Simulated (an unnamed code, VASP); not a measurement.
# Al7Cu (Al(100)-(2x1)-Cu surface alloy): VASP beside the unnamed code, part 2 of 2

One calculation is typed for both programs; each brings its own data sets. How far apart do they land? Of the first pair: The cell is taken from a series of runs on this material, whose earlier steps may have relaxed, scaled, displaced or heated it; both programs get it as it stands.

VASP 6.6.1 and the unnamed code.

So far, work function top: step 4 (side by side) 4.59.

**5. The unnamed code: relaxation, PBE with D3(BJ)**

Level of this step: the unnamed code beside VASP: Kohn-Sham DFT, plane waves, PBE with D3(BJ) (unnamed code).

The two programs are compared at the cell with which this relaxation starts, whose forces are those of its first step.

The structure compared here is the start of the unnamed-code relaxation; VASP solves that cell, so the two are compared at the walk's first step.

File input.yaml:

```yaml
crystal:
  lattice:
    - [5.7275649276, 0.0, 0.0]
    - [0.0, 2.8637824638, 0.0]
    - [0.0, 0.0, 23.551]
  atoms:
    - { symbol: Al, position: [0.25, 0.5, 0.3609188569] }
    - { symbol: Al, position: [0.75, 0.5, 0.3609188569] }
    - { symbol: Al, position: [0.0, 0.0, 0.446902467] }
    - { symbol: Al, position: [0.5, 0.0, 0.446902467] }
    - { symbol: Al, position: [0.25, 0.5, 0.532886077] }
    - { symbol: Al, position: [0.75, 0.5, 0.532886077] }
    - { symbol: Al, position: [0.0, 0.0, 0.6188696871] }
    - { symbol: Cu, position: [0.5, 0.0, 0.6390811431] }
kpoints:
  mp_grid: { grid: [5, 10, 1] }
hamiltonian:
  xc: pbe
  dispersion: d3bj
scf:
  occupations: { method: fermi_dirac, width: 0.1 }
  convergence: { dr2_threshold: 1.0e-08 }
efield:
  axis: 3
  dipole_correction: true
  ramp_position: 0.97
  ramp_width: 0.06
relax:
  f_tol: 0.015
  max_steps: 90
  constraints: [{ sites: [0, 1, 2, 3] }]
output:
  write_potential: true
  write_density: true
  volumetric_format: npy
```

The run is started by

```bash
$ dft run input.yaml --threads 2 --pin off --max-ram 3072MiB --backend cpu --events-out ev --progress --plain --runs-dir out
```

Numbers of over 12 decimals in the logs are rounded to 6 here.

What it wrote:

```text
[...]
Crystal: 8 atoms, lattice volume = 386.295 Å³
Basis set: ecut = 420 eV, 7573 PW (Γ), exchange–correlation on 80×40×320 points (8 copies of the dense FFT grid, shifted against one another)
Bands: 28, of which v1, the nominal top of the filled ones, is band 20 counted from 1 (19 counted from 0)
Symmetry: 4 space group operations
[...]
atoms:
    - { symbol: Al, position: [0.25, 0.5, 0.360919] }
    - { symbol: Al, position: [0.75, 0.5, 0.360919] }
    - { symbol: Al, position: [0.0, 0.0, 0.446902467] }
    - { symbol: Al, position: [0.5, 0.0, 0.446902467] }
    - { symbol: Al, position: [0.244185, 0.5, 0.535423] }
    - { symbol: Al, position: [0.755815, 0.5, 0.535423] }
    - { symbol: Al, position: [0.0, 0.0, 0.621642] }
    - { symbol: Cu, position: [0.5, 0.0, 0.598404] }
[key lines of the parts left out:]
SCF converged after 8 iterations
Free energy (F): -10387.734776 eV
Fermi energy:    0.033421 eV
Dipole field:    D = -0.001628 V/Å  (p = -0.003475 e·Å, saw-weighted, corrected)
Work function:   Φ+ = 4.3990 eV   Φ− = 4.3606 eV
```

Run time: 2.1 min. Hardware: 2 threads of Arm Neoverse N1, shared host; peak memory 0.57 GiB.

**6. VASP: single point, PBE with D3(BJ), start cell, pair 2**

The same cell, functional, mesh and smearing now go to VASP, with its own data sets.

File INCAR:

```
SYSTEM = Al7Cu
PREC = Accurate
ENCUT = 520
EDIFF = 1E-06
NELM = 120
ISMEAR = -1
SIGMA = 0.1
LREAL = .FALSE.
ALGO = Normal
GGA = PE
IVDW = 12
NBANDS = 24
LASPH = .TRUE.
LORBIT = 11
LWAVE = .FALSE.
LCHARG = .FALSE.
ISIF = 2
LDIPOL = .TRUE.
IDIPOL = 3
DIPOL = 0.5 0.5 0.492
LVHAR = .TRUE.
GGA_COMPAT = .FALSE.
NELMDL = -8
KPAR = 2
```

File POSCAR:

```
Al7Cu
1.0
    5.7275649276      0.0000000000      0.0000000000
    0.0000000000      2.8637824638      0.0000000000
    0.0000000000      0.0000000000     23.5510000000
Al Cu
7 1
Direct
    0.2499998722      0.5000000000      0.3609188569
    0.7499999658      0.5000000000      0.3609188569
    0.9999999190      0.0000000000      0.4469024670
    0.4999999190      0.0000000000      0.4469024670
    0.2499998722      0.5000000000      0.5328860770
    0.7499999658      0.5000000000      0.5328860770
    0.9999999190      0.0000000000      0.6188696871
    0.4999999190      0.0000000000      0.6390811431
```

File KPOINTS:

```
Automatic mesh
0
Gamma
5 10 1
0 0 0
```

The projector-augmented-wave data sets are Al and Cu (PBE family, release 64).

The run is started by

```bash
$ mpirun -np 2 vasp_std
```

What it wrote:

```text
[banner, memory and clock lines left out]
running    2 mpi-ranks, on    1 nodes
[...]
LDA part: xc-table for (Slater+PW92), standard interpolation
 POSCAR, INCAR and KPOINTS ok, starting setup
[...]
entering main loop
       N       E                     dE             d eps       ncg     rms          rms(c)
DAV:   1     0.150202387360E+03    0.15020E+03   -0.99883E+03   864   0.993E+02
DAV:   2    -0.213524235152E+02   -0.17155E+03   -0.15748E+03  1016   0.201E+02
DAV:   3    -0.308177195623E+02   -0.94653E+01   -0.87713E+01  1160   0.529E+01
DAV:   4    -0.312739760406E+02   -0.45626E+00   -0.45342E+00  1320   0.141E+01
[...]
DAV:  30    -0.272560293011E+02   -0.93723E-05   -0.10974E-06   784   0.253E-02    0.276E-03
DAV:  31    -0.272560336311E+02   -0.43301E-05   -0.57155E-07   760   0.147E-02    0.883E-04
DAV:  32    -0.272560343093E+02   -0.67818E-06   -0.89169E-08   720   0.497E-03
   1 F= -.29169248E+02 E0= -.29111059E+02  d E =-.116377E+00
```

OUTCAR, selected parts (step 6):

```text
 Edisp (eV)   -1.91321

  Total      -9.45523    -7.29001    -1.57702     0.00000     0.00000     0.00000
  in kB     -39.21600   -30.23564    -6.54077     0.00000     0.00000     0.00000
  external pressure =      -25.33 kB  Pullay stress =        0.00 kB

 POSITION                                       TOTAL-FORCE (eV/Angst)
 -----------------------------------------------------------------------------------
      1.43189      1.43189      8.50000         0.004022      0.000000     -0.124366
      4.29567      1.43189      8.50000        -0.004022     -0.000000     -0.124366
      5.72756      0.00000     10.52500         0.000000     -0.000000      0.026023
      2.86378      0.00000     10.52500         0.000000     -0.000000      0.046382
      1.43189      1.43189     12.55000         0.230348     -0.000000      0.558703
      4.29567      1.43189     12.55000        -0.230348     -0.000000      0.558703
      5.72756      0.00000     14.57500         0.000000     -0.000000      0.133162
      2.86378      0.00000     15.05100         0.000000     -0.000000     -1.074241
 -----------------------------------------------------------------------------------
    total drift:                                0.000048     -0.000000     -0.000280

  FREE ENERGIE OF THE ION-ELECTRON SYSTEM (eV)
  ---------------------------------------------------
  free  energy   TOTEN  =       -29.1692477316 eV

  energy  without entropy=      -29.0528711082  energy(sigma->0) =      -29.11105942

[... 1 part as in an earlier step ...]

[... 2 further parts left out ...]
[key lines of the parts left out:]
E-fermi :  -0.2217
```

**7. Side by side**

What differs besides the data sets and the points named for the pairs above, as far as they apply: the data sets hold 40 valence electrons in the unnamed code (on its default PAW (the set named soft_2) files) and 32 in VASP. Total energies have different zeros and are not compared.

Forces (eV/Å; atoms numbered as in POSCAR):

| atom | unnamed code x, y, z | VASP x, y, z |
| --- | --- | --- |
| Al1 | 0.004, 0.000, -0.125 | 0.004, 0.000, -0.124 |
| Al2 | -0.004, 0.000, -0.125 | -0.004, 0.000, -0.124 |
| Al3 | 0.000, 0.000, 0.026 | 0.000, 0.000, 0.026 |
| Al4 | 0.000, 0.000, 0.046 | 0.000, 0.000, 0.046 |
| Al5 | 0.231, 0.000, 0.562 | 0.230, 0.000, 0.559 |
| Al6 | -0.231, 0.000, 0.562 | -0.230, 0.000, 0.559 |
| Al7 | 0.000, 0.000, 0.137 | 0.000, 0.000, 0.133 |
| Cu8 | 0.000, 0.000, -1.085 | 0.000, 0.000, -1.074 |

The forces differ by 2.5 meV/Å r.m.s., which is 0.9 % of the r.m.s. force of 0.284 eV/Å (both taken over all components). Where the cell holds vacuum, a pressure given here is an average over it and none of the material.

**8. The unnamed code: relaxation, PBE with D3(BJ)**

This run makes the geometry at which the two programs are then compared.

The structure compared here is the end of the unnamed-code relaxation.

This is the run of step 5 again, met here at its other cell.

**9. VASP: single point, PBE with D3(BJ), relaxed atoms in a fixed cell, pair 3**

The same cell, functional, mesh and smearing now go to VASP, with its own data sets.

Edit INCAR of step 6 so:

```diff
@@ -19,3 +19,3 @@
 IDIPOL = 3
-DIPOL = 0.5 0.5 0.492
+DIPOL = 0.5 0.5 0.489
 LVHAR = .TRUE.
```

File POSCAR:

```
Al7Cu
1.0
    5.7275649276      0.0000000000      0.0000000000
    0.0000000000      2.8637824638      0.0000000000
    0.0000000000      0.0000000000     23.5510000000
Al Cu
7 1
Direct
    0.2500000000      0.5000000000      0.3609188569
    0.7500000000      0.5000000000      0.3609188569
    0.0000000000      0.0000000000      0.4469024670
    0.5000000000      0.0000000000      0.4469024670
    0.2441845787      0.5000000000      0.5354228688
    0.7558154213      0.5000000000      0.5354228688
    0.0000000000      0.0000000000      0.6216422204
    0.5000000000      0.0000000000      0.5984044488
```

KPOINTS is that of step 6.

The run is started by

```bash
$ mpirun -np 2 vasp_std
```

What it wrote:

```text
[... set-up lines as in an earlier step ...]
 entering main loop
       N       E                     dE             d eps       ncg     rms          rms(c)
DAV:   1     0.155666918568E+03    0.15567E+03   -0.10101E+04   864   0.995E+02
DAV:   2    -0.218175242537E+02   -0.17748E+03   -0.16413E+03  1008   0.207E+02
DAV:   3    -0.309838122667E+02   -0.91663E+01   -0.87510E+01  1136   0.536E+01
DAV:   4    -0.314287826999E+02   -0.44497E+00   -0.44309E+00  1352   0.146E+01
[...]
DAV:  28    -0.280111820733E+02   -0.36522E-05   -0.30676E-07   664   0.113E-02    0.124E-03
DAV:  29    -0.280111835245E+02   -0.14512E-05   -0.30342E-07   664   0.150E-02    0.452E-04
DAV:  30    -0.280111836985E+02   -0.17399E-06   -0.34779E-08   632   0.357E-03
   1 F= -.30004005E+02 E0= -.29944467E+02  d E =-.119076E+00
```

Parts of OUTCAR (step 9):

```text
 Edisp (eV)   -1.99282

  Total      -7.22834    -6.08613     0.52876     0.00000     0.00000     0.00000
  in kB     -29.97987   -25.24252     2.19304     0.00000     0.00000     0.00000
  external pressure =      -17.68 kB  Pullay stress =        0.00 kB

 POSITION                                       TOTAL-FORCE (eV/Angst)
 -----------------------------------------------------------------------------------
      1.43189      1.43189      8.50000        -0.005592     -0.000000     -0.130615
      4.29567      1.43189      8.50000         0.005592      0.000000     -0.130615
      0.00000      0.00000     10.52500         0.000000     -0.000000      0.071439
      2.86378      0.00000     10.52500         0.000000     -0.000000      0.196468
      1.39858      1.43189     12.60974        -0.017671      0.000000     -0.015668
      4.32898      1.43189     12.60974         0.017671     -0.000000     -0.015668
      0.00000      0.00000     14.64030         0.000000     -0.000000      0.000114
      2.86378      0.00000     14.09302         0.000000     -0.000000      0.024546
 -----------------------------------------------------------------------------------
    total drift:                                0.000000      0.000000     -0.001052

  FREE ENERGIE OF THE ION-ELECTRON SYSTEM (eV)
  ---------------------------------------------------
  free  energy   TOTEN  =       -30.0040049249 eV

  energy  without entropy=      -29.8849292874  energy(sigma->0) =      -29.94446711

[... 2 parts as in an earlier step ...]

[... 1 further part left out ...]
[key lines of the parts left out:]
E-fermi :  -0.2285
```

**10. Comparison**

What differs besides the data sets and the points named for the pairs above, as far as they apply: the data sets hold 40 valence electrons in the unnamed code (on its default PAW (the set named soft_2) files) and 32 in VASP. Total energies have different zeros and are not compared.

Both answers:

```
                                   quantity  unnamed  VASP  difference
 work function, lower of the two faces (eV)    4.36  4.36        0.00
work function, higher of the two faces (eV)    4.40  4.40        0.00
```

Forces (eV/Å; atoms numbered as in POSCAR):

| atom | unnamed code x, y, z | VASP x, y, z |
| --- | --- | --- |
| Al1 | -0.006, 0.000, -0.132 | -0.006, 0.000, -0.131 |
| Al2 | 0.006, 0.000, -0.132 | 0.006, 0.000, -0.131 |
| Al3 | 0.000, 0.000, 0.072 | 0.000, 0.000, 0.071 |
| Al4 | 0.000, 0.000, 0.196 | 0.000, 0.000, 0.196 |
| Al5 | -0.009, 0.000, -0.004 | -0.018, 0.000, -0.016 |
| Al6 | 0.009, 0.000, -0.004 | 0.018, 0.000, -0.016 |
| Al7 | 0.000, 0.000, 0.001 | 0.000, 0.000, 0.000 |
| Cu8 | 0.000, 0.000, 0.002 | 0.000, 0.000, 0.025 |

The forces differ by 6.3 meV/Å r.m.s., which is 11.0 % of the r.m.s. force of 0.058 eV/Å (both taken over all components). Where the cell holds vacuum, a pressure given here is an average over it and none of the material.

**11. Results**

| Property | Result |
| --- | --- |
| difference in work function, higher of the two faces (single point, LDA) | 0.0046 eV |
| r.m.s. force difference (single point, PBE with D3(BJ), start cell, pair 2) | 0.89 % of the r.m.s. force |
| r.m.s. force difference (single point, PBE with D3(BJ), relaxed atoms in a fixed cell, pair 3) | 6.3 meV/Å |

In words: The r.m.s. force difference is 6.3 meV/Å (single point, PBE with D3(BJ), relaxed atoms in a fixed cell, pair 3), within the 12 meV/Å picked in this series as the mark of a large difference. The data sets hold unlike numbers of valence electrons (40 in the unnamed code and 32 in VASP), so part of the differences may come from the potentials. 1 further pair of this series is not shown here. Such differences can come from data sets, numerical settings and the points named under the comparisons, not from the functional's error against experiment.

[Lines on the potential files, build, host, timing and source positions are cut from VASP's logs without a mark.]

[Logs are printed without paths, hosts, clocks, repeated set-up lines and the standing remarks that a program may print on its own settings, such as how far it seeks lower states.]

[Hosts, paths, dates, database ids (printed as entryN), source tags and the programs' standing remarks are cut or masked in the printed files.]

[VASP runs that did not converge can be left out without a line of their own.]
